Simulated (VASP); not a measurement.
Method: PBEsol GGA, VASP's PBE PAW potentials (set 64) (plane waves; VASP).

A VASP calculation is set up with these files.

### POSCAR
```
SrSe
6.079130
  0.0000000000   0.5000000167   0.5000000167
  0.5000000167   0.0000000000   0.5000000167
  0.5000000167   0.5000000167   0.0000000000
Sr Se
1 1
Cartesian
  0.0000000000   0.0000000000   0.0000000000
  0.5000000167   0.5000000167   0.5000000167
```

**INCAR**
```
SYSTEM = SrSe
PREC = Accurate; ENCUT = 520; LREAL = .FALSE.
LASPH = .TRUE.
EDIFF = 1E-7; NELM = 100; ALGO = Normal
LMAXMIX = 4
ISMEAR = 0; SIGMA = 0.05
GGA = PS
ISIF = 2
LWAVE = .FALSE.; LCHARG = .FALSE.
```

### KPOINTS
```
Automatic mesh
0
Gamma
7 7 7
0 0 0
```

POTCAR, in this order: Sr_sv Se (PBE.64 set). Program: vasp_std.

What VASP printed:

OSZICAR:
```
       N       E                     dE             d eps       ncg     rms          rms(c)
DAV:   1     0.746721098969E+02    0.74672E+02   -0.76646E+03   480   0.121E+03
DAV:   2    -0.590271842068E+01   -0.80575E+02   -0.74423E+02   608   0.216E+02
DAV:   3    -0.986117626056E+01   -0.39585E+01   -0.39323E+01   620   0.456E+01
DAV:   4    -0.100237721230E+02   -0.16260E+00   -0.16241E+00   720   0.811E+00
DAV:   5    -0.100255506291E+02   -0.17785E-02   -0.17782E-02   620   0.988E-01    0.194E+01
DAV:   6    -0.981554997827E+01    0.21000E+00   -0.37557E-01   568   0.346E+00    0.122E+01
DAV:   7    -0.980551951973E+01    0.10030E-01   -0.28287E-01   692   0.355E+00    0.146E+00
DAV:   8    -0.979901750114E+01    0.65020E-02   -0.45036E-02   576   0.115E+00    0.377E-01
DAV:   9    -0.979918043190E+01   -0.16293E-03   -0.13586E-03   604   0.283E-01    0.118E-01
DAV:  10    -0.979927978076E+01   -0.99349E-04   -0.10521E-04   644   0.759E-02    0.131E-02
DAV:  11    -0.979928688467E+01   -0.71039E-05   -0.78554E-06   660   0.211E-02    0.202E-02
DAV:  12    -0.979928750947E+01   -0.62480E-06   -0.91699E-07   672   0.712E-03    0.252E-03
DAV:  13    -0.979928745365E+01    0.55820E-07   -0.11857E-07   436   0.251E-03
   1 F= -.97992875E+01 E0= -.97992875E+01  d E =-.318093E-11
```

OUTCAR:
```
------------------------ aborting loop because EDIFF is reached ----------------------------------------
  FORCE on cell =-STRESS in cart. coord.  units (eV):
  Direction    XX          YY          ZZ          XY          YZ          ZX
  --------------------------------------------------------------------------------------
  Total        1.1213828      1.1213828      1.1213828      0.0000000      0.0000000     -0.0000000
  in kB       31.9889600     31.9889600     31.9889600      0.0000000      0.0000000     -0.0000000
  external PRESSURE =      31.9889600 kB  Pullay stress =       0.0000000 kB
  volume of cell :       56.16
      direct lattice vectors                 reciprocal lattice vectors
     0.000000000  3.039565102  3.039565102    -0.164497217  0.164497217  0.164497217
     3.039565102  0.000000000  3.039565102     0.164497217 -0.164497217  0.164497217
     3.039565102  3.039565102  0.000000000     0.164497217  0.164497217 -0.164497217
 POSITION                                       TOTAL-FORCE (eV/Angst)
 -----------------------------------------------------------------------------------
      0.00000      0.00000      0.00000        -0.000000     -0.000000      0.000000
      3.03957      3.03957      3.03957         0.000000      0.000000     -0.000000
 -----------------------------------------------------------------------------------
    total drift:                                0.000000     -0.000000     -0.000000
  FREE ENERGIE OF THE ION-ELECTRON SYSTEM (eV)
  ---------------------------------------------------
  free  energy   TOTEN  =        -9.7992874536 eV

  energy  without entropy=       -9.7992874536  energy(sigma->0) =       -9.79928745
```
(Selected blocks of OUTCAR.)

The compound is SrSe in the rock salt structure. This cell is one point of a volume scan, at 0.94 of the reference volume.
